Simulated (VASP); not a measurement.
Calculation: PBE GGA, VASP's PBE PAW potentials (set 64) (plane waves; VASP).

A VASP calculation is set up with these files.

**INCAR**
```
# general
SYSTEM = Be2C
PREC   = Accurate
ENCUT  = 520
LREAL  = F   # projection in real space or not
LASPH  = T   # aspherical one-centre terms

# electronic loop
EDIFF  = 1E-6   # SCF stop (eV)
NELM   = 100
ALGO   = Normal

# smearing
ISMEAR = 0
SIGMA  = 0.05   # width (eV)

# functional
GGA    = PE   # PBE

# ions
ISIF   = 2   # forces and stress, cell fixed

# output
LWAVE  = F
LCHARG = F
```

File POSCAR:
```
Be2C
1
    0.0000000000     2.1700000000     2.1700000000
    2.1700000000     0.0000000000     2.1700000000
    2.1700000000     2.1700000000     0.0000000000
Be C
2 1
Direct
  0.2500000000   0.2500000000   0.2500000000
  0.7500000000   0.7500000000   0.7500000000
  0.0000000000   0.0000000000   0.0000000000
```

**KPOINTS**
```
Automatic mesh
0
Gamma
8 8 8
0 0 0
```

POTCAR, in this order: Be C (PBE.64 set). Program: vasp_std.

The run wrote:

File OSZICAR:
```
       N       E                     dE             d eps       ncg     rms          rms(c)
DAV:   1     0.715159941993E+01    0.71516E+01   -0.40600E+03   464   0.916E+02
DAV:   2    -0.180746186042E+02   -0.25226E+02   -0.23942E+02   728   0.134E+02
DAV:   3    -0.185503821735E+02   -0.47576E+00   -0.46568E+00   560   0.185E+01
DAV:   4    -0.185519857206E+02   -0.16035E-02   -0.16035E-02   768   0.114E+00
DAV:   5    -0.185519865423E+02   -0.82172E-06   -0.82172E-06   552   0.170E-02    0.532E+00
DAV:   6    -0.175184321065E+02    0.10336E+01   -0.41631E+00   512   0.114E+01    0.213E+00
DAV:   7    -0.174639316981E+02    0.54500E-01   -0.14626E-01   624   0.309E+00    0.125E+00
DAV:   8    -0.174547827718E+02    0.91489E-02   -0.98617E-03   488   0.148E+00    0.145E-01
DAV:   9    -0.174548227051E+02   -0.39933E-04   -0.54705E-05   776   0.713E-02    0.114E-01
DAV:  10    -0.174548695366E+02   -0.46831E-04   -0.13076E-04   512   0.102E-01    0.117E-02
DAV:  11    -0.174548660513E+02    0.34854E-05   -0.37708E-05   560   0.346E-02    0.315E-03
DAV:  12    -0.174548658155E+02    0.23574E-06   -0.14603E-06   392   0.101E-02
   1 F= -.17454866E+02 E0= -.17454866E+02  d E =-.472827E-13
```

OUTCAR:
```
------------------------ aborting loop because EDIFF is reached ----------------------------------------
  FORCE on cell =-STRESS in cart. coord.  units (eV):
  Direction    XX          YY          ZZ          XY          YZ          ZX
  --------------------------------------------------------------------------------------
  Total       -0.1538057     -0.1538057     -0.1538057      0.0000000      0.0000000      0.0000000
  in kB      -12.0579585    -12.0579585    -12.0579585      0.0000000      0.0000000      0.0000000
  external PRESSURE =     -12.0579585 kB  Pullay stress =       0.0000000 kB
  volume of cell :       20.44
      direct lattice vectors                 reciprocal lattice vectors
     0.000000000  2.170000000  2.170000000    -0.230414747  0.230414747  0.230414747
     2.170000000  0.000000000  2.170000000     0.230414747 -0.230414747  0.230414747
     2.170000000  2.170000000  0.000000000     0.230414747  0.230414747 -0.230414747
  FREE ENERGIE OF THE ION-ELECTRON SYSTEM (eV)
  ---------------------------------------------------
  free  energy   TOTEN  =       -17.4548658155 eV

  energy  without entropy=      -17.4548658155  energy(sigma->0) =      -17.45486582
```
(Selected blocks of OUTCAR.)

The compound is Be2C in the antifluorite structure. The cell was not relaxed at this level.
